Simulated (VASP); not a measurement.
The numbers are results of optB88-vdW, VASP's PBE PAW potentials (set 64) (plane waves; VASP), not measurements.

VASP input:

File KPOINTS:
```
Automatic mesh
0
Gamma
7 7 7
0 0 0
```

### POSCAR
```
PbSe
1
    0.0000000000     3.0998556380     3.0998556380
    3.0998556380    -0.0000000000     3.0998556380
    3.0998556380     3.0998556380    -0.0000000000
Pb Se
1 1
Direct
  0.0000000000   0.0000000000   0.0000000000
  0.5000000000   0.5000000000   0.5000000000
```

**INCAR**
```
LASPH  =  .TRUE.   ! aspherical one-centre terms
LUSE_VDW  =  .TRUE.
PARAM2  =  0.22
EDIFF  =  1E-6   ! SCF stop (eV)
LCHARG  =  .FALSE.
ENCUT  =  520   ! plane-wave cut-off (eV)
ISMEAR  =  0
EDIFFG  =  -0.01   ! ionic stop
LMAXMIX  =  4
NSW  =  60   ! most ionic steps
LREAL  =  .FALSE.   ! projection in real space or not
GGA  =  BO
PREC  =  Accurate
NELM  =  100   ! most electronic steps
SYSTEM  =  PbSe
AGGAC  =  0.0
IBRION  =  2
ISIF  =  3   ! ions, shape and volume
ALGO  =  Normal   ! blocked Davidson
SIGMA  =  0.05
PARAM1  =  0.1833333333
LWAVE  =  .FALSE.
```

POTCAR, in this order: Pb_d Se (PBE.64 set). Program: vasp_std.

The run wrote:

OSZICAR:
```
       N       E                     dE             d eps       ncg     rms          rms(c)
DAV:   1     0.162471978844E+03    0.16247E+03   -0.98705E+03   568   0.146E+03
DAV:   2     0.100437754256E+02   -0.15243E+03   -0.14872E+03   566   0.346E+02
DAV:   3    -0.344862535906E+01   -0.13492E+02   -0.13349E+02   758   0.109E+02
DAV:   4    -0.376311483792E+01   -0.31449E+00   -0.31436E+00   586   0.197E+01
DAV:   5    -0.377329450270E+01   -0.10180E-01   -0.10180E-01   808   0.370E+00    0.269E+00
DAV:   6    -0.340476436674E+01    0.36853E+00   -0.10568E+00   760   0.734E+00    0.134E+00
DAV:   7    -0.340296076140E+01    0.18036E-02   -0.13960E-01   624   0.198E+00    0.804E-01
DAV:   8    -0.340686207292E+01   -0.39013E-02   -0.16050E-02   608   0.169E+00    0.198E-01
DAV:   9    -0.340610235083E+01    0.75972E-03   -0.34307E-03   830   0.655E-01    0.611E-02
DAV:  10    -0.340618590495E+01   -0.83554E-04   -0.25580E-04   602   0.151E-01    0.191E-02
DAV:  11    -0.340619464971E+01   -0.87448E-05   -0.49655E-05   670   0.849E-02    0.621E-03
DAV:  12    -0.340619464029E+01    0.94217E-08   -0.31466E-06   704   0.156E-02
   1 F= -.34061946E+01 E0= -.34061946E+01  d E =-.340619E+01
```

### OUTCAR
```
------------------------ aborting loop because EDIFF is reached ----------------------------------------
  FORCE on cell =-STRESS in cart. coord.  units (eV):
  Direction    XX          YY          ZZ          XY          YZ          ZX
  --------------------------------------------------------------------------------------
  Total       -0.0023750     -0.0023750     -0.0023750      0.0000000      0.0000000     -0.0000000
  in kB       -0.0638739     -0.0638739     -0.0638739      0.0000000      0.0000000     -0.0000000
  external PRESSURE =      -0.0638739 kB  Pullay stress =       0.0000000 kB
  volume of cell :       59.57
      direct lattice vectors                 reciprocal lattice vectors
     0.000000000  3.099855638  3.099855638    -0.161297834  0.161297834  0.161297834
     3.099855638  0.000000000  3.099855638     0.161297834 -0.161297834  0.161297834
     3.099855638  3.099855638  0.000000000     0.161297834  0.161297834 -0.161297834
  FREE ENERGIE OF THE ION-ELECTRON SYSTEM (eV)
  ---------------------------------------------------
  free  energy   TOTEN  =        -3.4061946403 eV

  energy  without entropy=       -3.4061946403  energy(sigma->0) =       -3.40619464

 reached required accuracy - stopping structural energy minimisation
```
(Selected blocks of OUTCAR.)

### OUTCAR
```
 val. band max:        4.2086822440   @ k =   0.4286   0.0000   0.0000

 cond. band min:       5.1239552415   @ k =   0.4286   0.0000   0.0000


 Fermi energy:         4.4937980451

 k-point     1 :       0.0000    0.0000    0.0000
  band No.  band energies     occupation
      1     -12.3148      2.00000
      2     -12.3148      2.00000
      3     -12.3148      2.00000
      4     -12.3117      2.00000
      5     -12.3117      2.00000
      6      -8.8301      2.00000
      7      -2.0215      2.00000
      8       2.7758      2.00000
      9       2.7758      2.00000
     10       2.7758      2.00000
     11       8.9906      0.00000
     12       8.9906      0.00000
     13       8.9906      0.00000
     14      11.1611      0.00000

 k-point     2 :       0.1429    0.0000    0.0000
  band No.  band energies     occupation
      1     -12.3161      2.00000
      2     -12.3161      2.00000
      3     -12.3140      2.00000
      4     -12.3087      2.00000
      5     -12.3087      2.00000
      6      -8.6876      2.00000
      7      -2.4443      2.00000
      8       2.8274      2.00000
      9       2.8274      2.00000
     10       3.0598      2.00000
     11       7.8224      0.00000
     12       8.2507      0.00000
     13       8.2507      0.00000
     14      10.9647      0.00000

 k-point     3 :       0.2857    0.0000    0.0000
  band No.  band energies     occupation
      1     -12.3244      2.00000
      2     -12.3244      2.00000
      3     -12.3126      2.00000
      4     -12.2970      2.00000
      5     -12.2970      2.00000
      6      -8.3130      2.00000
      7      -3.3428      2.00000
      8       2.9741      2.00000
      9       2.9741      2.00000
     10       3.6222      2.00000
     11       6.2581      0.00000
     12       7.0843      0.00000
     13       7.0843      0.00000
     14      11.3475      0.00000

 k-point     4 :       0.4286    0.0000    0.0000
  band No.  band energies     occupation
...
```

Unless said otherwise, spin-orbit coupling is left out, though it shifts the bands of the heavy elements here.

The compound is PbSe in the rock salt structure. Its band edges lie at L (0.5, 0, 0), which the Γ-centred 7 7 7 mesh misses, so the band edges printed above are only those of the mesh and give too wide a gap. It was relaxed first. The start is the result of an earlier pass.
